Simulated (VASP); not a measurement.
These are PBEsol GGA, VASP's PBE PAW potentials (set 64) (plane waves; VASP 6.6.1) values and carry that method's errors.

The input files of a VASP run:

**KPOINTS**
```
k-points along high-symmetry lines
12
Line-mode
Reciprocal
  0.000000   0.000000   0.000000 ! GAMMA
  0.500000   0.500000   0.500000 ! T

  0.500000   0.500000   0.500000 ! T
  0.815271   0.184729   0.500000 ! H_2

  0.500000  -0.184729   0.184729 ! H_0
  0.500000   0.000000   0.000000 ! L

  0.500000   0.000000   0.000000 ! L
  0.000000   0.000000   0.000000 ! GAMMA

  0.000000   0.000000   0.000000 ! GAMMA
  0.342364  -0.342364   0.000000 ! S_0

  0.657636   0.000000   0.342364 ! S_2
  0.500000   0.000000   0.500000 ! F

  0.500000   0.000000   0.500000 ! F
  0.000000   0.000000   0.000000 ! GAMMA
```

### POSCAR
```
SrZrN2
1
    1.6755827850     0.9673980550     5.8760128391
   -1.6755827850     0.9673980550     5.8760128391
    0.0000000000    -1.9347961099     5.8760128391
Sr Zr N
1 1 2
Direct
  0.0000000000   0.0000000000   0.0000000000
  0.5000000000   0.5000000000   0.5000000000
  0.7665082163   0.7665082163   0.7665082163
  0.2334917837   0.2334917837   0.2334917837
```

INCAR:
```
# general
SYSTEM =SrZrN2
PREC   =Accurate
ENCUT  =520
LREAL  =.FALSE.
LASPH  =.TRUE.
ICHARG =11

# electronic loop
EDIFF  =1E-7
NELM   =100
ALGO   =Normal
LMAXMIX=4

# smearing
ISMEAR =0
SIGMA  =0.05

# functional
GGA    =PS

# output
LWAVE  =.FALSE.
LCHARG =.FALSE.
LORBIT =11
```

POTCAR, in this order: Sr_sv Zr_sv N (PBE.64 set). Program: vasp_std. Read from the step before: CHGCAR.

Output

### OSZICAR
```
       N       E                     dE             d eps       ncg     rms          rms(c)
DAV:   1     0.235944521088E+03    0.23594E+03   -0.17700E+04  3368   0.160E+03
DAV:   2    -0.119868564979E+02   -0.24793E+03   -0.23783E+03  3908   0.388E+02
DAV:   3    -0.320092722053E+02   -0.20022E+02   -0.19479E+02  6024   0.872E+01
DAV:   4    -0.326527291646E+02   -0.64346E+00   -0.63566E+00  4256   0.145E+01
DAV:   5    -0.326798800540E+02   -0.27151E-01   -0.27135E-01  5056   0.243E+00
DAV:   6    -0.326802238396E+02   -0.34379E-03   -0.34372E-03  4240   0.317E-01
DAV:   7    -0.326802340785E+02   -0.10239E-04   -0.10239E-04  5076   0.403E-02
DAV:   8    -0.326802342085E+02   -0.13008E-06   -0.12924E-06  4076   0.510E-03
DAV:   9    -0.326802342110E+02   -0.24888E-08   -0.33670E-08  2716   0.713E-04
   1 F= -.32680234E+02 E0= -.32680138E+02  d E =-.193158E-03
```

**OUTCAR**
```
 val. band max:        6.1488276718   @ k =   0.0000   0.0000   0.0000

 cond. band min:       6.3117685212   @ k =   0.5000   0.0000   0.5000



 k-point     1 :       0.0000    0.0000    0.0000
  band No.  band energies     occupation
      1     -41.8190      2.00000
      2     -27.5300      2.00000
      3     -20.0821      2.00000
      4     -19.6163      2.00000
      5     -19.6163      2.00000
      6     -10.0756      2.00000
      7      -9.0368      2.00000
      8      -9.0368      2.00000
      9      -7.1822      2.00000
     10      -4.8231      2.00000
     11       1.8048      2.00000
     12       3.2151      2.00000
     13       3.2151      2.00000
     14       5.9361      2.00000
     15       6.1488      1.99027
     16       6.1488      1.99027
     17       8.4960      0.00000
     18       8.7600      0.00000
     19       8.7600      0.00000
     20      10.0805      0.00000

 k-point     2 :       0.0455    0.0455    0.0455
  band No.  band energies     occupation
      1     -41.8190      2.00000
      2     -27.5300      2.00000
      3     -20.0818      2.00000
      4     -19.6163      2.00000
      5     -19.6163      2.00000
      6     -10.0811      2.00000
      7      -9.0368      2.00000
      8      -9.0368      2.00000
      9      -7.1680      2.00000
     10      -4.8346      2.00000
     11       1.8195      2.00000
     12       3.2183      2.00000
     13       3.2183      2.00000
     14       5.9001      2.00000
     15       6.1384      1.99603
     16       6.1384      1.99603
     17       8.5146      0.00000
     18       8.7654      0.00000
     19       8.7654      0.00000
     20      10.0852      0.00000

 k-point     3 :       0.0909    0.0909    0.0909
  band No.  band energies     occupation
      1     -41.8190      2.00000
      2     -27.5301      2.00000
      3     -20.0809      2.00000
      4     -19.6163      2.00000
      5     -19.6163      2.00000
      6     -10.0968      2.00000
...
```

The density is held fixed in this step, so its total energy and stress have no physical meaning.

The structure comes from a computed database's SrZrN2 entry (R-3m); how it stands against other phases isn't given here. It was relaxed first.
